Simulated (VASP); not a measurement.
# LuTe2 (R-3m) in VASP: single point with PBEsol

Aim: the single point of LuTe2 with PBEsol.

All numbers are computed with VASP 6.6.1; they aren't measurements. Logs are shortened: lines on timing, memory, paths and dates and some standing lists are left out, and cuts for length are marked.

## Step 1: The cell of the first run

Symmetry: R-3m, No. 166, trigonal system. The conventional cell has a = 4.010 Å, b = 4.010 Å, c = 20.512 Å, α = 90.00°, β = 90.00°, γ = 120.00°. Within 4.1 Å of Lu (site symmetry -3m) lie 6 Te at 2.96 Å and 6 Lu at 4.01 Å. Within 4.1 Å of Te (site symmetry 3m) lie 3 Lu at 2.96 Å and 9 Te at 3.90 to 4.01 Å.

## Step 2: Single point, PBEsol

File POSCAR:

```
LuTe2
1.0
    2.0051884145      1.1576960709      6.8373717228
   -2.0051884145      1.1576960709      6.8373717228
    0.0000000000     -2.3153921417      6.8373717228
Lu Te
1 2
Direct
    0.0000000000      0.0000000000      0.0000000000
    0.2431791558      0.2431791558      0.2431791558
    0.7568208442      0.7568208442      0.7568208442
```

File INCAR.step1:

```
SYSTEM = LuTe2
  PREC = Accurate
  ENCUT = 520
  EDIFF = 1E-6
  ISMEAR = 0
  SIGMA = 0.05
  LREAL = .False.
  LASPH = .True.
  NELM = 80
  ALGO = Normal
  ISIF = 2
  LWAVE = .False.
  LCHARG = .True.
  GGA = PS
  NBANDS = 26
```

File KPOINTS.step1:

```
regular mesh
0
Gamma
  10 10 10
  0 0 0
```

File INCAR.step2:

```
SYSTEM = LuTe2
  PREC = Accurate
  ENCUT = 520
  EDIFF = 1E-6
  ISMEAR = -5
  SIGMA = 0.05
  LREAL = .False.
  LASPH = .True.
  NELM = 80
  ALGO = Normal
  ISIF = 2
  LWAVE = .False.
  LCHARG = .False.
  GGA = PS
  LORBIT = 11
  NBANDS = 26
  NEDOS = 1001
  ICHARG = 11
```

File KPOINTS.step2:

```
regular mesh
0
Gamma
  15 15 15
  0 0 0
```

Potentials or basis: VASP PAW PBE potentials, release 64 (Lu, Te).

Launch:

```
$ cat potpaw_PBE.64/Lu/POTCAR potpaw_PBE.64/Te/POTCAR > POTCAR
$ cp INCAR.step1 INCAR
$ cp KPOINTS.step1 KPOINTS
$ mpirun -np 1 vasp_std > vasp.out
$ cp INCAR.step2 INCAR
$ cp KPOINTS.step2 KPOINTS
$ mpirun -np 1 vasp_std > vasp.out
```

OUTCAR:

```text
SYSTEM = LuTe2
   PREC = Accurate
   ENCUT = 520
   EDIFF = 1E-6
   ISMEAR = -5
   LREAL = .False.
   LASPH = .True.
   NELM = 80
   ISIF = 2
   GGA = PS
   LORBIT = 11
   ICHARG = 11

 ion  position               nearest neighbor table
   1  0.000  0.000  0.000-   3 2.96   2 2.96   3 2.96   3 2.96   2 2.96   2 2.96
   2  0.243  0.243  0.243-   1 2.96   1 2.96   1 2.96
   3  0.757  0.757  0.757-   1 2.96   1 2.96   1 2.96

  LATTYP: Found a trigonal (rhomboedric) cell.
 ALAT       =     7.2187736386
 COS(alpha) =     0.8456830889

  Lattice vectors:

 A1 = (   2.0051884145,   1.1576960709,   6.8373717228)
 A2 = (  -2.0051884145,   1.1576960709,   6.8373717228)
 A3 = (   0.0000000000,  -2.3153921417,   6.8373717228)

Analysis of symmetry for initial positions (statically):
=====================================================================
 Subroutine PRICEL returns:
 Original cell was already a primitive cell.

 Routine SETGRP: Setting up the symmetry group for a
 trigonal (rhombohedral) supercell.

 Subroutine GETGRP returns: Found 12 space group operations
 (whereof 12 operations were pure point group operations)
 out of a pool of 12 trial point group operations.

The static configuration has the point symmetry D_3d.

Analysis of symmetry for dynamics (positions and initial velocities):
=====================================================================
 Subroutine PRICEL returns:
 Original cell was already a primitive cell.

 Routine SETGRP: Setting up the symmetry group for a
 trigonal (rhombohedral) supercell.

 Subroutine GETGRP returns: Found 12 space group operations
 (whereof 12 operations were pure point group operations)
 out of a pool of 12 trial point group operations.

The dynamic configuration has the point symmetry D_3d.

 Subroutine INISYM returns: Found 12 space group operations
 (whereof 12 operations are pure point group operations),
 and found     1 'primitive' translations

----------------------------------------------------------------------------------------

                                     Primitive cell

  volume of cell :      95.2336

  direct lattice vectors                    reciprocal lattice vectors
     2.005188415  1.157696071  6.837371723     0.249353126  0.143964095  0.048751676
    -2.005188415  1.157696071  6.837371723    -0.249353126  0.143964095  0.048751676
     0.000000000 -2.315392142  6.837371723     0.000000000 -0.287928189  0.048751676

  length of vectors
     7.218773639  7.218773639  7.218773639     0.292026314  0.292026314  0.292026314

  position of ions in fractional coordinates (direct lattice)
     0.000000000  0.000000000  0.000000000
     0.243179156  0.243179156  0.243179156
     0.756820844  0.756820844  0.756820844

  ion indices of the primitive-cell ions
   primitive index   ion index
                 1           1
                 2           2
                 3           3

----------------------------------------------------------------------------------------

 KPOINTS: regular mesh

Automatic generation of k-mesh.
 Grid dimensions read from file:
 generate k-points for:   15   15   15

 Generating k-lattice:

  Cartesian coordinates                     Fractional coordinates (reciprocal lattice)
     0.016623542  0.009597606  0.003250112     0.066666667 -0.000000000  0.000000000
    -0.016623542  0.009597606  0.003250112    -0.000000000  0.066666667  0.000000000
     0.000000000 -0.019195213  0.003250112     0.000000000  0.000000000  0.066666667

  Length of vectors
     0.019468421  0.019468421  0.019468421

  Shift w.r.t. Gamma in fractional coordinates (k-lattice)
     0.000000000  0.000000000  0.000000000

 TETIRR: Found   1695 inequivalent tetrahedra from    20250

 Subroutine IBZKPT returns following result:
 ===========================================

 Found    344 irreducible k-points:

 Following reciprocal coordinates:
            Coordinates               Weight
  0.000000  0.000000  0.000000      1.000000
  0.066667 -0.000000  0.000000      6.000000
  0.133333 -0.000000  0.000000      6.000000
  0.200000 -0.000000  0.000000      6.000000
  0.266667 -0.000000  0.000000      6.000000
  0.333333 -0.000000  0.000000      6.000000
[... 16 lines left out ...]
  0.133333  0.133333  0.000000      6.000000
  0.200000  0.133333  0.000000     12.000000
 [... further k-points ...]
   k-points           NKPTS =    344   k-points in BZ     NKDIM =    344   number of bands    NBANDS=     26
   number of dos      NEDOS =   1001   number of ions     NIONS =      3
   total plane-waves  NPLWV = 157464
   dimension x,y,z NGX =    54 NGY =   54 NGZ =   54
   dimension x,y,z NGXF=   108 NGYF=  108 NGZF=  108
   ions per type =               1   2
   NGX,Y,Z   is equivalent  to a cutoff of  12.44, 12.44, 12.44 a.u.
   NGXF,Y,Z  is equivalent  to a cutoff of  24.87, 24.87, 24.87 a.u.
 SYSTEM =  LuTe2
   PREC   = accura    normal or accurate (medium, high low for compatibility)
   ISTART =      0    job   : 0-new  1-cont  2-samecut
   ICHARG =     11    charge: 1-file 2-atom 10-const
   ISPIN  =      1    spin polarized calculation?
   LNONCOLLINEAR =      F non collinear calculations
   LSORBIT =      F    spin-orbit coupling
   LASPH  =      T    aspherical Exc in radial PAW
   ENCUT  =  520.0 eV  38.22 Ry    6.18 a.u.  13.42 13.42 13.42*2*pi/ulx,y,z
   NELM   =     80;   NELMIN=  2; NELMDL=  0     # of ELM steps
   EDIFF  = 0.1E-05   stopping-criterion for ELM
   LREAL  =      F    real-space projection
   EDIFFG = 0.1E-04   stopping-criterion for IOM
   NSW    =      0    number of steps for IOM
   IBRION =     -1    ionic relax: 0-MD 1-quasi-New 2-CG
   NFREE  =      0    steps in history (QN), initial steepest desc. (CG)
   ISIF   =      2    stress and relaxation
   ISYM   =      2    0-nonsym 1-usesym 2-fastsym
   POTIM  = 0.5000    time-step for ionic-motion
   TEBEG  =    0.0;   TEEND  =   0.0 temperature during run
   PSTRESS=    0.0 pullay stress
   NELECT =      37.0000    total number of electrons
   NUPDOWN=      -1.0000    fix difference up-down
   EMIN   =  10.00;   EMAX   =-10.00  energy-range for DOS
   EFERMI =   0.00;   METHOD = LEGACY
   ISMEAR =    -5;   SIGMA  =   0.05  broadening in eV -4-tet -1-fermi 0-gaus
   EFERMI_NEDOS =   21; number of points for ismear=-14 and -15
   IALGO  =     38    algorithm
   IMIX   =      4    mixing-type and parameters
     AMIX     =   0.40;   BMIX     =  1.00
     AMIX_MAG =   1.60;   BMIX_MAG =  1.00
  volume/ion in A,a.u.               =      31.74       214.22
  Fermi-wavevector in a.u.,A,eV,Ry     =   1.194571  2.257412 19.415516  1.427000
  Thomas-Fermi vector in A             =   2.330558
   LORBIT       =     11    0 simple, 1 ext, 2 COOP (PROOUT), +10 PAW based schemes
   GGA     = PS    functional components
   LHFCALC =     F    Hartree Fock is set to
   AEXX    =    0.0000 exact exchange contribution
   IVDW    =     0    specifies the selected vdW correction
   LEPSILON=     F    determine dielectric tensor
   LRPA    =     F    only Hartree local field effects (RPA)
 non-spin polarized calculation
 Fermi weights with tetrahedron method with Bloechl corrections
  energy-cutoff  :      520.00
  volume of cell :       95.23
 maximum number of plane-waves:      2592
 NGX is ok and might be reduce to    54

 number of electron      37.0000005 magnetization

 Free energy of the ion-electron system (eV)
  ---------------------------------------------------
  ext. energy  EPLUGINS =         0.00000000
  ---------------------------------------------------
  free energy    TOTEN  =       -14.64732038 eV

  energy without entropy =      -14.64732038  energy(sigma->0) =      -14.64732038

 E-fermi :   3.6626     XC(G=0):  -9.6807

 val. band max:        3.6746149441   @ k =  -0.2667   0.2000   0.2000
 cond. band min:       3.6720707957   @ k =  -0.4000   0.4000   0.3333
 fundamental gap:     -0.0025441484
 Fermi energy:         3.6626278669

 k-point     1 :       0.0000    0.0000    0.0000
  band No.  band energies     occupation
      1     -51.7757      2.00000
      2     -22.4884      2.00000
      3     -22.4256      2.00000
      4     -22.4256      2.00000
      5      -7.4731      2.00000
      6      -6.1905      2.00000
[... 18 lines left out ...]
     25       9.0658      0.00000
     26       9.0658      0.00000

 k-point     2 :       0.0667   -0.0000    0.0000
  band No.  band energies     occupation
      1     -51.7756      2.00000
      2     -22.4874      2.00000
      3     -22.4301      2.00000
      4     -22.4266      2.00000
      5      -7.4299      2.00000
      6      -6.1813      2.00000
[... 18 lines left out ...]
     25       9.0328      0.00000
     26       9.4386      0.00000

 k-point     3 :       0.1333   -0.0000    0.0000
  band No.  band energies     occupation
      1     -51.7753      2.00000
      2     -22.4844      2.00000
      3     -22.4428      2.00000
      4     -22.4295      2.00000
      5      -7.3039      2.00000
      6      -6.1541      2.00000
[... 18 lines left out ...]
     25       9.6459      0.00000
     26       9.8132      0.00000

 k-point     4 :       0.2000   -0.0000    0.0000
  band No.  band energies     occupation
      1     -51.7749      2.00000
      2     -22.4801      2.00000
      3     -22.4612      2.00000
      4     -22.4336      2.00000
      5      -7.1076      2.00000
      6      -6.1108      2.00000
[... 18 lines left out ...]
     25       9.7231      0.00000
     26      10.4260      0.00000

 k-point     5 :       0.2667   -0.0000    0.0000
  band No.  band energies     occupation
      1     -51.7744      2.00000
      2     -22.4831      2.00000
      3     -22.4742      2.00000
      4     -22.4384      2.00000
      5      -6.8640      2.00000
      6      -6.0551      2.00000
[... 18 lines left out ...]
     25       9.6309      0.00000
     26      10.8716      0.00000

 k-point     6 :       0.3333   -0.0000    0.0000
  band No.  band energies     occupation
      1     -51.7739      2.00000
      2     -22.5028      2.00000
      3     -22.4697      2.00000
      4     -22.4430      2.00000
      5      -6.6100      2.00000
      6      -5.9925      2.00000
[... 427 lines left out ...]
 k-point    21 :      -0.1333    0.0667    0.0000
  band No.  band energies     occupation
      1     -51.7750      2.00000
      2     -22.4817      2.00000
      3     -22.4537      2.00000
      4     -22.4326      2.00000
      5      -7.1890      2.00000
      6      -6.1194      2.00000
[... 18 lines left out ...]
     25       9.9896      0.00000
     26      10.2472      0.00000

 k-point    22 :      -0.0667    0.0667    0.0000
  band No.  band energies     occupation
      1     -51.7754      2.00000
      2     -22.4853      2.00000
      3     -22.4385      2.00000
      4     -22.4287      2.00000
      5      -7.3483      2.00000
      6      -6.1577      2.00000
[... 18 lines left out ...]
     25       9.4240      0.00000
     26       9.8702      0.00000

 k-point    23 :       0.1333    0.1333    0.0000
  band No.  band energies     occupation
      1     -51.7753      2.00000
      2     -22.4844      2.00000
      3     -22.4428      2.00000
      4     -22.4295      2.00000
      5      -7.2896      2.00000
      6      -6.1778      2.00000
[... 18 lines left out ...]
     25       9.6498      0.00000
     26       9.9661      0.00000

 k-point    24 :       0.2000    0.1333    0.0000
  band No.  band energies     occupation
      1     -51.7750      2.00000
      2     -22.4817      2.00000
      3     -22.4537      2.00000
      4     -22.4326      2.00000
      5      -7.1626      2.00000
      6      -6.1611      2.00000
[... 18 lines left out ...]
     25      10.0167      0.00000
     26      10.4098      0.00000

 [... further k-points ...]

------------------------ aborting loop because EDIFF is reached ----------------------------------------

  FORCE on cell =-STRESS in cart. coord.  units (eV):
  Direction    XX          YY          ZZ          XY          YZ          ZX
  --------------------------------------------------------------------------------------
  -------------------------------------------------------------------------------------
  Total        0.0585926      0.0585926      0.0217310      0.0000000      0.0000000      0.0000000
  in kB        0.9857414      0.9857414      0.3655943      0.0000000      0.0000000      0.0000000
  external PRESSURE =       0.7790257 kB  Pullay stress =       0.0000000 kB

 VOLUME and BASIS-vectors are now :
 -----------------------------------------------------------------------------
  energy-cutoff  :      520.00
  volume of cell :       95.23
      direct lattice vectors                 reciprocal lattice vectors
     2.005188415  1.157696071  6.837371723     0.249353126  0.143964095  0.048751676
    -2.005188415  1.157696071  6.837371723    -0.249353126  0.143964095  0.048751676
     0.000000000 -2.315392142  6.837371723     0.000000000 -0.287928189  0.048751676

 POSITION                                       TOTAL-FORCE (eV/Angst)
 -----------------------------------------------------------------------------------
      0.00000      0.00000      0.00000         0.000000      0.000000      0.000000
      0.00000      0.00000      4.98812        -0.000000     -0.000000     -0.023067
      0.00000      0.00000     15.52400        -0.000000      0.000000      0.023067
 -----------------------------------------------------------------------------------
    total drift:                                0.000000     -0.000000      0.000000

  FREE ENERGIE OF THE ION-ELECTRON SYSTEM (eV)
  ---------------------------------------------------
  free  energy   TOTEN  =       -14.6473203751 eV

  energy  without entropy=      -14.6473203751  energy(sigma->0) =      -14.64732038

 total charge

# of ion       s       p       d       f       tot
--------------------------------------------------
    1        2.256   6.086   0.865  13.982  23.189
    2        1.383   1.999   0.024   0.000   3.405
    3        1.383   1.999   0.024   0.000   3.405
--------------------------------------------------
tot          5.022  10.083   0.914  13.982  30.000
```

Wall time 40 min (1 thread of AMD EPYC 7R13, shared host); peak memory 1.1 GiB.

Results:

```
Valence electrons inside the program's atomic spheres : Lu 23.19; Te 3.40
```

Caveat: the PAW data sets were made with another functional, which shifts forces and pressure a little; spin-orbit coupling is left out, which moves the levels of the heavy elements; an odd number of electrons without spin polarisation forces a metal; a magnetic or distorted state may lie lower.
